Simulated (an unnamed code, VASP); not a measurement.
## Al9Ga47N56 (GaN/AlGaN (0001) stack, 15 of 24 barrier cations Ga) in two plane-wave programs

One calculation is typed for both programs; each brings its own data sets. How far apart do they land? The structure shown is the start of the unnamed-code relaxation below; VASP solves that cell, so the two are compared at the walk's first step.

Program: the unnamed code. Level of theory: plane waves, with VASP 6.6.1 beside it; PBE. Results are calculated unless marked as measured.

## Step 1: Set-up

The cell holds 112 atoms: 47 Ga, 56 N and 9 Al. Its edges and angles: a = 6.440 Å, b = 6.440 Å, c = 35.960 Å, α = 90.0°, β = 90.0°, γ = 120.0°. It derives from GaN (wurtzite GaN). Wurtzite (0001) bilayers, 2 x 2 surface cells at the lattice constant of GaN (3.22 A): 8 of GaN and 6 of AlN with 15 of 24 Al given to Ga at random, periodic; (so at first; earlier steps may have moved the atoms), displaced by a Gaussian of 0.015 A. Lattice constants are starting values near those of PBE. The structure's axis is c.

## Step 2: unnamed code: relaxation, PBE

The unnamed code runs on its default PAW (the set named soft_2) files.

The two programs are compared at the cell with which this relaxation starts, whose forces are those of its first step.

File input.yaml:

```yaml
crystal:
  lattice:
    - [6.44, 0.0, 0.0]
    - [-3.22, 5.5772, 0.0]
    - [0.0, 0.0, 35.96]
  atoms:
    - { symbol: Ga, position: [0.16963, 0.33169, 0.01758] }
    - { symbol: "N", position: [0.16533, 0.33566, 0.0719] }
    - { symbol: Ga, position: [0.00304, 0.99795, 0.09079] }
    - { symbol: "N", position: [0.00139, 0.00393, 0.14486] }
    - { symbol: Ga, position: [0.1654, 0.3323, 0.16399] }
    - { symbol: "N", position: [0.16387, 0.33287, 0.21821] }
    - { symbol: Ga, position: [0.00088, 0.00157, 0.23591] }
    - { symbol: "N", position: [0.00388, 0.00242, 0.29164] }
    - { symbol: Ga, position: [0.16785, 0.33149, 0.30918] }
    - { symbol: "N", position: [0.16413, 0.33261, 0.36451] }
    - { symbol: Ga, position: [0.99786, 0.99893, 0.3818] }
    - { symbol: "N", position: [0.99713, 0.99819, 0.43715] }
    - { symbol: Ga, position: [0.16438, 0.33396, 0.45564] }
    - { symbol: "N", position: [0.16814, 0.33282, 0.50964] }
    - { symbol: Ga, position: [0.00054, 0.00455, 0.52783] }
    - { symbol: "N", position: [0.99877, 0.00051, 0.58375] }
    - { symbol: Al, position: [0.16778, 0.33499, 0.59912] }
    - { symbol: "N", position: [0.16431, 0.33026, 0.65225] }
    - { symbol: Al, position: [0.0003, 0.00158, 0.66887] }
    - { symbol: "N", position: [0.00255, 0.00077, 0.72228] }
    - { symbol: Al, position: [0.16659, 0.3367, 0.73826] }
    - { symbol: "N", position: [0.16663, 0.33465, 0.7914] }
    - { symbol: Al, position: [0.00468, 0.00409, 0.80848] }
    - { symbol: "N", position: [0.99481, 0.99612, 0.86075] }
    - { symbol: Ga, position: [0.16822, 0.33569, 0.87722] }
    - { symbol: "N", position: [0.16154, 0.33251, 0.93082] }
    - { symbol: Ga, position: [0.00156, 0.00205, 0.94651] }
    - { symbol: "N", position: [0.99978, 0.0005, 0.00017] }
    - { symbol: Ga, position: [0.16729, 0.83365, 0.01752] }
    - { symbol: "N", position: [0.16771, 0.83366, 0.07333] }
    - { symbol: Ga, position: [0.00304, 0.5005, 0.0905] }
    - { symbol: "N", position: [0.99908, 0.50114, 0.14575] }
    - { symbol: Ga, position: [0.16592, 0.83345, 0.16326] }
    - { symbol: "N", position: [0.16769, 0.83213, 0.21909] }
    - { symbol: Ga, position: [0.00174, 0.5016, 0.23592] }
    - { symbol: "N", position: [0.00139, 0.50199, 0.29104] }
    - { symbol: Ga, position: [0.16609, 0.83342, 0.30866] }
    - { symbol: "N", position: [0.16854, 0.83561, 0.36394] }
    - { symbol: Ga, position: [0.99905, 0.49647, 0.38208] }
    - { symbol: "N", position: [0.99774, 0.50302, 0.43732] }
    - { symbol: Ga, position: [0.16557, 0.83125, 0.45548] }
    - { symbol: "N", position: [0.16875, 0.82834, 0.51053] }
    - { symbol: Ga, position: [0.00425, 0.50091, 0.52731] }
    - { symbol: "N", position: [0.00177, 0.49951, 0.58262] }
    - { symbol: Ga, position: [0.16454, 0.83481, 0.59933] }
    - { symbol: "N", position: [0.16591, 0.83473, 0.65191] }
    - { symbol: Al, position: [0.00193, 0.50013, 0.66844] }
    - { symbol: "N", position: [0.00093, 0.50234, 0.72223] }
    - { symbol: Ga, position: [0.16809, 0.8337, 0.73807] }
    - { symbol: "N", position: [0.16842, 0.83396, 0.79172] }
    - { symbol: Ga, position: [0.996, 0.49345, 0.808] }
    - { symbol: "N", position: [0.00569, 0.50119, 0.86091] }
    - { symbol: Ga, position: [0.16619, 0.83301, 0.87709] }
    - { symbol: "N", position: [0.16336, 0.83194, 0.93006] }
    - { symbol: Ga, position: [0.00018, 0.4992, 0.94681] }
    - { symbol: "N", position: [0.00092, 0.50265, 9.0e-05] }
    - { symbol: Ga, position: [0.66922, 0.32823, 0.01753] }
    - { symbol: "N", position: [0.67217, 0.34013, 0.07276] }
    - { symbol: Ga, position: [0.4998, 0.99939, 0.09121] }
    - { symbol: "N", position: [0.50025, 0.00183, 0.14558] }
    - { symbol: Ga, position: [0.66412, 0.33418, 0.16372] }
    - { symbol: "N", position: [0.66953, 0.33304, 0.21832] }
    - { symbol: Ga, position: [0.50163, 0.00065, 0.23649] }
    - { symbol: "N", position: [0.50139, 0.00312, 0.29159] }
    - { symbol: Ga, position: [0.6726, 0.33632, 0.30951] }
    - { symbol: "N", position: [0.66369, 0.33495, 0.36447] }
    - { symbol: Ga, position: [0.50329, 0.00281, 0.38192] }
    - { symbol: "N", position: [0.50116, 0.99849, 0.43797] }
    - { symbol: Ga, position: [0.6612, 0.3286, 0.45426] }
    - { symbol: "N", position: [0.66309, 0.33032, 0.51083] }
    - { symbol: Ga, position: [0.49743, 0.99639, 0.52827] }
    - { symbol: "N", position: [0.49697, 0.99667, 0.58324] }
    - { symbol: Ga, position: [0.66753, 0.33216, 0.59959] }
    - { symbol: "N", position: [0.66914, 0.33768, 0.6526] }
    - { symbol: Al, position: [0.50378, 0.00029, 0.66801] }
    - { symbol: "N", position: [0.50497, 0.99853, 0.72183] }
    - { symbol: Ga, position: [0.66476, 0.33279, 0.73814] }
    - { symbol: "N", position: [0.66803, 0.33511, 0.79218] }
    - { symbol: Ga, position: [0.49806, 0.99668, 0.80707] }
    - { symbol: "N", position: [0.4962, 0.9955, 0.8613] }
    - { symbol: Ga, position: [0.66509, 0.3325, 0.87708] }
    - { symbol: "N", position: [0.66226, 0.33102, 0.93076] }
    - { symbol: Al, position: [0.50084, 0.99881, 0.94736] }
    - { symbol: "N", position: [0.49649, 0.99907, 0.9999] }
    - { symbol: Ga, position: [0.66277, 0.83854, 0.01795] }
    - { symbol: "N", position: [0.66699, 0.83885, 0.0731] }
    - { symbol: Ga, position: [0.50018, 0.49837, 0.0907] }
    - { symbol: "N", position: [0.49752, 0.50214, 0.14556] }
    - { symbol: Ga, position: [0.6686, 0.83657, 0.16363] }
    - { symbol: "N", position: [0.66765, 0.83408, 0.21827] }
    - { symbol: Ga, position: [0.50402, 0.50415, 0.23669] }
    - { symbol: "N", position: [0.50088, 0.49764, 0.29107] }
    - { symbol: Ga, position: [0.66497, 0.83665, 0.30913] }
    - { symbol: "N", position: [0.66888, 0.83123, 0.36411] }
    - { symbol: Ga, position: [0.50146, 0.50248, 0.38212] }
    - { symbol: "N", position: [0.50051, 0.50004, 0.43723] }
    - { symbol: Ga, position: [0.66418, 0.83355, 0.45487] }
    - { symbol: "N", position: [0.6672, 0.83466, 0.50973] }
    - { symbol: Ga, position: [0.4994, 0.4992, 0.52798] }
    - { symbol: "N", position: [0.50054, 0.49743, 0.58311] }
    - { symbol: Ga, position: [0.6695, 0.82938, 0.59865] }
    - { symbol: "N", position: [0.66424, 0.83258, 0.65307] }
    - { symbol: Ga, position: [0.4991, 0.49813, 0.66878] }
    - { symbol: "N", position: [0.50011, 0.50302, 0.72204] }
    - { symbol: Al, position: [0.66901, 0.83155, 0.73931] }
    - { symbol: "N", position: [0.66947, 0.83509, 0.79141] }
    - { symbol: Ga, position: [0.49714, 0.49767, 0.80751] }
    - { symbol: "N", position: [0.49852, 0.50076, 0.86061] }
    - { symbol: Ga, position: [0.6694, 0.8359, 0.87679] }
    - { symbol: "N", position: [0.66912, 0.83269, 0.93096] }
    - { symbol: Al, position: [0.50253, 0.50302, 0.94619] }
    - { symbol: "N", position: [0.5017, 0.5039, 0.99974] }
kpoints:
  mp_grid: { grid: [3, 3, 1] }
hamiltonian:
  xc: pbe
scf:
  occupations: { method: fermi_dirac, width: 0.025 }
output:
  forces: true
relax:
  f_tol: 0.04
  max_steps: 150
  cell: { fix: [a, b, alpha, beta, gamma] }
```

Command:

```sh
$ dft run input.yaml --threads 5 --pin off --max-ram 76800MiB --backend cuda --events-out ev --progress --plain --runs-dir out
```

Numbers of over 12 decimals in the logs are rounded to 6 here.

The program printed:

```text
Engine: dft, x86_64-unknown-linux-gnu
Pseudopotentials: kind: paw
Pseudopotential: Ga, paw, valence charge 13, recommended cutoff 420 eV (normal), Ga.paw
Pseudopotential: N, paw, valence charge 5, recommended cutoff 420 eV (normal), N.paw
Pseudopotential: Al, paw, valence charge 3, recommended cutoff 420 eV (normal), Al.paw
Functional definition: PBE
  parameter kappa = 0.804
  parameter beta = 0.066725
  exchange = pbe_x(kappa = kappa, mu = beta*pi^2/3)
  correlation = pbe_c(beta = beta)
device memory: the entry about to start is reckoned to put 28.0 GiB on a device that reports 78.6 GiB free
GPU FFT provider: cuFFT
GPU libraries: cuBLAS 13.8.2, cuFFT 12.4.0, cuSOLVER 12.3.4
Crystal: 112 atoms, lattice volume = 1291.581 Å³
Basis set: ecut = 420 eV, 25309 PW (Γ), exchange–correlation on 90×90×486 points (8 copies of the dense FFT grid, shifted against one another)
Bands: 571, of which v1, the nominal top of the filled ones, is band 459 counted from 1 (458 counted from 0)
Symmetry: 1 space group operations
Space group: P1 (ITA 1), of the structure as read, at distance tolerance 1.1e-4 Å
k-points: 5 of 9 (time reversal used)
Non-local potential: Ga, projectors of the file, l = 0: 2, l = 1: 2, l = 2: 3, l = 3: 1
Non-local potential: N, projectors of the file, l = 0: 2, l = 1: 2, l = 2: 1
Non-local potential: Al, projectors of the file, l = 0: 2, l = 1: 2, l = 2: 1
PAW form: soft (Blöchl's): semilocal exchange-correlation on the pseudo side does not see the compensation charge
PAW one-centre angular grid: Ga, 590 points (default); XC on 64 Gauss nodes
PAW one-centre angular grid: N, 110 points (default); XC on 64 Gauss nodes
PAW one-centre angular grid: Al, 110 points (default); XC on 64 Gauss nodes
Initial density: superposition of atomic densities (neutral atoms: chi_scale 0, normalization atom), corrected by the library's trained network
Initial wavefunctions: pseudopotential atomic-orbital guess
GPU buffer pool allocated for 492075 grid points (all kernels)
GPU transforms: local potential and band sums: pruned to the plane-wave sphere, on 45×45×243
Functional: x = pbe(κ = 0.804, μ = 0.219515), c = pbe(β = 0.066725)
SCF iter   1: F=—  HF=-204208.285969 eV  |F-HF|=—  |Δ(HF+E_count)|=         —  Δρ=1.09e-3  dr2=4.33e-2  ethr=1.77e-3  ⟨swp⟩=6.0  Hψ=10764  notcnv=0  defer=17
preconditioner: auto → Resta (q_TF=auto, 2.577 Å⁻¹)  ε∞=4.7  [insulator: Δε(μ)=1.809 eV  Ē_g=16.196 eV  σ=0.025 eV  W_gap=1.00  n_scr=394 (ndim 8)  ℏωp=31.3 eV  f_vac=0.004  D(μ)=0.00/eV (n_scr^D=0)  ε∞_Penn≈4.7]
SCF iter   2: F=—  HF=-204208.293774 eV  |F-HF|=—  |Δ(HF+E_count)|=   7.80e-3  Δρ=6.32e-4  dr2=2.46e-2  ethr=4.71e-6  ⟨swp⟩=2.0  Hψ=4767  notcnv=0  defer=376
SCF iter   3: F=—  HF=-204208.296099 eV  |F-HF|=—  |Δ(HF+E_count)|=   2.32e-3  Δρ=3.62e-4  dr2=7.77e-3  ethr=2.68e-6  ⟨swp⟩=2.0  Hψ=3998  notcnv=0  defer=376
SCF iter   4: F=—  HF=-204208.293292 eV  |F-HF|=—  |Δ(HF+E_count)|=   2.81e-3  Δρ=1.61e-4  dr2=3.61e-3  ethr=8.47e-7  ⟨swp⟩=2.0  Hψ=4377  notcnv=0  defer=376
SCF iter   5: F=—  HF=-204208.293097 eV  |F-HF|=—  |Δ(HF+E_count)|=   1.95e-4  Δρ=9.38e-5  dr2=6.94e-4  ethr=3.94e-7  ⟨swp⟩=2.0  Hψ=2814  notcnv=0  defer=376
SCF iter   6: F=—  HF=-204208.292741 eV  |F-HF|=—  |Δ(HF+E_count)|=   3.56e-4  Δρ=3.82e-5  dr2=1.36e-4  ethr=7.56e-8  ⟨swp⟩=2.0  Hψ=2998  notcnv=0  defer=376
SCF iter   7: F=—  HF=-204208.295450 eV  |F-HF|=—  |Δ(HF+E_count)|=   2.71e-3  Δρ=1.87e-5  dr2=9.18e-6  ethr=1.48e-8  ⟨swp⟩=2.0  Hψ=4687  notcnv=0  defer=525
SCF iter   8: F=—  HF=-204208.295348 eV  |F-HF|=—  |Δ(HF+E_count)|=   1.01e-4  Δρ=1.41e-5  dr2=2.39e-6  ethr=1.00e-9  ⟨swp⟩=2.0  Hψ=4625  notcnv=0  defer=525
SCF iter   9: F=—  HF=-204208.295347 eV  |F-HF|=—  |Δ(HF+E_count)|=   1.61e-6  Δρ=4.37e-6  dr2=3.24e-7  ethr=2.60e-10  ⟨swp⟩=2.0  Hψ=4602  notcnv=0  defer=525
SCF iter  10: F=-204208.295347 eV  HF=-204208.295347 eV  |F-HF|=1.45e-8  |Δ(HF+E_count)|=   2.74e-8  Δρ=1.34e-6  dr2=2.33e-8  ethr=1.09e-11  ⟨swp⟩=3.2  Hψ=7532  notcnv=0
SCF 1 converged in 10 iterations: F = -204208.295347 eV  dr2 = 2.33e-8
  greatest PAW one-centre occupation: 0.995 electrons in one spin orbital (limit 2), on the Ga atom at site 102 (counted from 0), in its partial waves of l = 2
relax step   1: F+E_penalty+E_count = -204208.29534670 eV  Δ(F+E_penalty+E_count) = +0.000e0 eV  max|allowed force component| = 1.566e0 eV/Å  Δτ_max = 0.0000 Å  P = +0.974 GPa  Ω = 1291.581 Å³  fix = [a, b, alpha, beta, gamma]  reactions: a -0.830, b -0.734 GPa; alpha -0.078, beta +0.062, gamma +0.602 GPa/rad  (10 SCF iters, dr2 threshold 1.00e-7 eV, accepted)
device memory: the entry about to start is reckoned to put 26.9 GiB (of the 28.0 GiB reckoned in all, the device holds 1.1 GiB already) on a device that reports 58.7 GiB free
GPU FFT provider: cuFFT
GPU libraries: cuBLAS 13.8.2, cuFFT 12.4.0, cuSOLVER 12.3.4
Crystal: 112 atoms, lattice volume = 1303.560 Å³
[...]
- { symbol: Ga, position: [0.000348531, 0.00030682, 0.237165] }
    - { symbol: N, position: [0.00028876, 0.000294114, 0.291527] }
    - { symbol: Ga, position: [0.166939, 0.333631, 0.309182] }
    - { symbol: N, position: [0.166900, 0.333629, 0.363541] }
    - { symbol: Ga, position: [1.000173, 1.000259, 0.381184] }
    - { symbol: N, position: [1.000092, 1.000242, 0.435536] }
    - { symbol: Ga, position: [0.166874, 0.333687, 0.453132] }
    - { symbol: N, position: [0.166851, 0.333738, 0.507414] }
    - { symbol: Ga, position: [0.000592115, 0.000828599, 0.525252] }
    - { symbol: N, position: [1.004128, 0.00763693, 0.579672] }
    - { symbol: Al, position: [0.166167, 0.333223, 0.596673] }
    - { symbol: N, position: [0.158991, 0.329508, 0.649318] }
    - { symbol: Al, position: [0.00026315, 0.00169437, 0.666878] }
    - { symbol: N, position: [-0.00327657, 0.00463468, 0.719505] }
    - { symbol: Al, position: [0.165380, 0.332023, 0.736866] }
    - { symbol: N, position: [0.162475, 0.325508, 0.789545] }
    - { symbol: Al, position: [-0.000637981, 0.000497775, 0.807175] }
    - { symbol: N, position: [0.999374, 1.000058, 0.860027] }
    - { symbol: Ga, position: [0.166910, 0.332304, 0.878812] }
    - { symbol: N, position: [0.174352, 0.336692, 0.933082] }
    - { symbol: Ga, position: [0.000328074, 0.000163024, 0.950141] }
    - { symbol: N, position: [1.000388, 0.000258519, 0.00421892] }
    - { symbol: Ga, position: [0.168532, 0.834245, 0.021287] }
    - { symbol: N, position: [0.167633, 0.833874, 0.075579] }
    - { symbol: Ga, position: [0.000184601, 0.500188, 0.093055] }
    - { symbol: N, position: [1.000214, 0.500219, 0.147446] }
    - { symbol: Ga, position: [0.166921, 0.833581, 0.165115] }
    - { symbol: N, position: [0.166952, 0.833610, 0.219488] }
    - { symbol: Ga, position: [0.000352691, 0.500316, 0.237166] }
    - { symbol: N, position: [0.000293159, 0.500312, 0.291528] }
    - { symbol: Ga, position: [0.166980, 0.833655, 0.309185] }
    - { symbol: N, position: [0.166961, 0.833671, 0.363549] }
    - { symbol: Ga, position: [1.000167, 0.500291, 0.381177] }
    - { symbol: N, position: [1.000086, 0.500275, 0.435525] }
    - { symbol: Ga, position: [0.166581, 0.833477, 0.453197] }
    - { symbol: N, position: [0.166301, 0.833342, 0.507558] }
    - { symbol: Ga, position: [0.000499798, 0.500215, 0.525309] }
    - { symbol: N, position: [0.00397189, 0.496998, 0.579780] }
    - { symbol: Ga, position: [0.166423, 0.833672, 0.597026] }
    - { symbol: N, position: [0.166453, 0.833784, 0.651639] }
    - { symbol: Al, position: [0.00113998, 0.499597, 0.666741] }
    - { symbol: N, position: [0.00493711, 0.496380, 0.719202] }
    - { symbol: Ga, position: [0.166355, 0.833583, 0.736589] }
    - { symbol: N, position: [0.163043, 0.836957, 0.790888] }
    - { symbol: Ga, position: [1.000927, 0.499558, 0.807587] }
    - { symbol: N, position: [1.3187926655972015e-5, 0.499721, 0.861804] }
    - { symbol: Ga, position: [0.166645, 0.834536, 0.878711] }
    - { symbol: N, position: [0.174203, 0.837673, 0.933023] }
    - { symbol: Ga, position: [0.000426576, 0.500309, 0.949919] }
[...]
- { symbol: Ga, position: [0.665704, 0.332899, 0.020958] }
[...]
- { symbol: Ga, position: [0.500567, 1.000407, 0.093219] }
[...]
- { symbol: Ga, position: [0.667114, 0.333674, 0.165186] }
[...]
- { symbol: Ga, position: [0.500276, 0.000268734, 0.237158] }
[...]
- { symbol: Al, position: [0.499886, -0.000423874, 0.667030] }
[...]
- { symbol: Al, position: [0.500633, 1.000361, 0.949812] }
[...]
- { symbol: Ga, position: [0.666921, 0.833643, 0.309175] }
[...]
- { symbol: Ga, position: [0.500274, 0.500322, 0.381180] }
[...]
- { symbol: Ga, position: [0.666916, 0.833456, 0.453254] }
    - { symbol: N, position: [0.666946, 0.833324, 0.507659] }
    - { symbol: Ga, position: [0.499475, 0.499938, 0.525383] }
    - { symbol: N, position: [0.492632, 0.496508, 0.579926] }
    - { symbol: Ga, position: [0.667245, 0.834067, 0.596689] }
    - { symbol: N, position: [0.670474, 0.840944, 0.650894] }
    - { symbol: Ga, position: [0.498238, 0.500107, 0.667118] }
    - { symbol: N, position: [0.495694, 0.503786, 0.721329] }
    - { symbol: Al, position: [0.668402, 0.834949, 0.736665] }
    - { symbol: N, position: [0.674963, 0.837733, 0.789359] }
    - { symbol: Ga, position: [0.499816, 0.501014, 0.807017] }
    - { symbol: N, position: [0.500331, 0.500614, 0.861285] }
    - { symbol: Ga, position: [0.667532, 0.833597, 0.879059] }
    - { symbol: N, position: [0.660021, 0.829950, 0.933633] }
    - { symbol: Al, position: [0.500695, 0.500391, 0.949871] }
    - { symbol: N, position: [0.500383, 0.500341, 1.002531] }
```

Run time: 24 s. Hardware: 1 × NVIDIA H100 80GB HBM3 with 5 threads of AMD EPYC 7R13 (Zen 3), shared host; peak memory 1.5 GiB.

(Continued in part 2 of 2.)

[Lines on the potential files, build, host, timing and source positions are cut from VASP's logs without a mark.]

[Logs are printed without paths, hosts, clocks, repeated set-up lines and the standing remarks that a program may print on its own settings, such as how far it seeks lower states.]

[Hosts, paths, dates, database ids (printed as entryN), source tags and the programs' standing remarks are cut or masked in the printed files.]

[VASP runs that did not converge can be left out without a line of their own.]
